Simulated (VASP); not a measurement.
```
LiCl
1.0
    0.00000     2.53089     2.53089
    2.53089     0.00000     2.53089
    2.53089     2.53089     0.00000
Li Cl
1 1
Direct
  0.00000   0.00000   0.00000
  0.50000   0.50000   0.50000
```

These are PBEsol GGA, VASP's PBE PAW potentials (set 64) (plane waves; VASP 6.6.1) values and carry that method's errors. Numerical set-up: 600 eV cut-off, 8×8×8 Γ-centred mesh, Gaussian smearing of 0.050 eV, potentials Li_sv Cl.

Each relaxation starts from this cell; other phases were not tried.

**Question.** The cell is relaxed at 15 GPa. What happens?

**Answer.** The volume per atom goes from 16.21 to 12.67 Å³ (-21.9 %), and the cell becomes a = b = c = 4.6622 Å, α = β = γ = 90.00°, space group Fm-3m. The gap on the mesh goes from 6.37 to 6.79 eV.

**Question.** The cell is relaxed at 30 GPa. What happens?

**Answer.** The volume per atom goes from 16.21 to 11.14 Å³ (-31.3 %), and the cell becomes a = b = c = 4.467 Å, α = β = γ = 90.00°, space group Fm-3m. The gap on the mesh goes from 6.37 to 6.86 eV.

Failed runs are left out, and for metals the shear rows, which the mesh's noise covers.

The compound is LiCl in the rock salt structure.
